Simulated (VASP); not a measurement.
The cell holds one HfO2 (fluorite) (110) slab, with vacuum along c, ions free to move until forces fall under 0.03 eV/Å, no reconstruction beyond this cell, dipole correction on. Ionisation potential and electron affinity count from the cell's own band edges, surface states included.

```yaml
crystal:
  lattice:
    - [3.58672, 0.00000, 0.00000]
    - [0.00000, 5.07239, 0.00000]
    - [0.00000, 0.00000, 25.73770]
  atoms:
    - { symbol: Hf, position: [0.00000, 0.00000, 0.33463] }
    - { symbol: Hf, position: [0.50000, 0.50000, 0.38577] }
    - { symbol: Hf, position: [0.00000, 0.00000, 0.47069] }
    - { symbol: Hf, position: [0.50000, 0.50000, 0.52931] }
    - { symbol: Hf, position: [0.00000, 0.00000, 0.61423] }
    - { symbol: Hf, position: [0.50000, 0.50000, 0.66537] }
    - { symbol: O, position: [0.50000, 0.23975, 0.32342] }
    - { symbol: O, position: [0.00000, 0.25363, 0.39482] }
    - { symbol: O, position: [0.00000, 0.74637, 0.39482] }
    - { symbol: O, position: [0.50000, 0.76025, 0.32342] }
    - { symbol: O, position: [0.50000, 0.24803, 0.46471] }
    - { symbol: O, position: [0.00000, 0.25197, 0.53529] }
    - { symbol: O, position: [0.00000, 0.74803, 0.53529] }
    - { symbol: O, position: [0.50000, 0.75197, 0.46471] }
    - { symbol: O, position: [0.50000, 0.24637, 0.60518] }
    - { symbol: O, position: [0.00000, 0.26025, 0.67658] }
    - { symbol: O, position: [0.00000, 0.73975, 0.67658] }
    - { symbol: O, position: [0.50000, 0.75363, 0.60518] }
```

These are PBE GGA, VASP's PBE PAW potentials (set 64) (plane waves; VASP) values and carry that method's errors. Run with 450 eV cut-off, 6×4×1 Γ-centred mesh, Gaussian smearing of 0.050 eV, potentials Hf_pv O.

The surface energy counts from cubic bulk, but the relaxed slab is distorted right through: its Hf layers shift against the oxygens in alternating directions, even in the middle. The values therefore belong to this thin slab and may change with thickness. Slab and bulk also use different k-meshes, which adds an error to the surface energy.

Problem. Predict its surface energy, ionisation potential, electron affinity.

Solution. 
```yaml
surface_energy: 1.27 J/m²
ionisation_potential: 5.04 eV
electron_affinity: 1.82 eV
```

The cell is a thin slab with vacuum, built from HfO2 (fluorite, the high-temperature cubic form, which is unstable at 0 K; the monoclinic form is the stable one): (110) face.
